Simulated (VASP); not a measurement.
Calculation: PBE GGA with D3 dispersion (Becke-Johnson damping), VASP's PBE PAW potentials (set 64) (plane waves; VASP 6.6.1).

VASP ran on this input.

File POSCAR:
```
AgSbTe2
1
    2.1443815225     1.2380596452     6.7721295518
   -2.1443815225     1.2380596452     6.7721295518
    0.0000000000    -2.4761183250     6.7721295578
Te Ag Sb
2 1 1
Direct
  0.2443309405   0.2443309405   0.2443309405
  0.7556690595   0.7556690595   0.7556690595
  0.5000000000   0.5000000000   0.5000000000
  0.0000000000   0.0000000000   0.0000000000
```

INCAR:
```
ALGO = Normal
EDIFF = 1E-6
EDIFFG = -0.02
ENCUT = 400
GGA = PE
IBRION = 2
ISIF = 3
ISMEAR = 1
IVDW = 12
LASPH = .TRUE.
LCHARG = .FALSE.
LMAXMIX = 4
LREAL = .FALSE.
LWAVE = .FALSE.
NELM = 100
NSW = 60
PREC = Accurate
SIGMA = 0.1
SYSTEM = AgSbTe2
```

File KPOINTS:
```
Automatic mesh
0
Gamma
8 8 8
0 0 0
```

POTCAR, in this order: Te Ag Sb (PBE.64 set). Program: vasp_std.

Unless said otherwise, spin-orbit coupling is left out, though it shifts the bands of the heavy elements here.

### Question
What does the run give for the energy per atom (σ→0), dispersion energy, volume per atom, band gap (on the k-mesh)?

### Answer

The energy per atom (σ→0) is -3.853 eV/atom and the dispersion energy is -1.973 eV. The band gap (on the k-mesh) is none (metal, semimetal or under 0.01 eV) and the volume per atom is 27.13 Å³/atom.

### OSZICAR
```
...
DAV:   3    -0.134381080611E+02    0.57291E-07   -0.85890E-06  2736   0.210E-02
   4 F= -.15410718E+02 E0= -.15410420E+02  d E =-.354354E-03
       N       E                     dE             d eps       ncg     rms          rms(c)
DAV:   1    -0.134376910515E+02    0.41707E-03   -0.16576E-02  2368   0.695E-01    0.611E-02
DAV:   2    -0.134377484694E+02   -0.57418E-04   -0.68236E-04  2714   0.152E-01    0.165E-02
DAV:   3    -0.134377484382E+02    0.31163E-07   -0.10122E-05  2736   0.227E-02    0.956E-03
DAV:   4    -0.134377489761E+02   -0.53787E-06   -0.14795E-06  1424   0.959E-03
   5 F= -.15410847E+02 E0= -.15410552E+02  d E =-.483176E-03
```

The structure comes from a measured AgSbTe2 entry (R-3m) of the Crystallography Open Database, whose conditions weren't checked. This run relaxes it. Symmetry was kept, so distortions that lower it aren't found. The start is the result of an earlier pass.
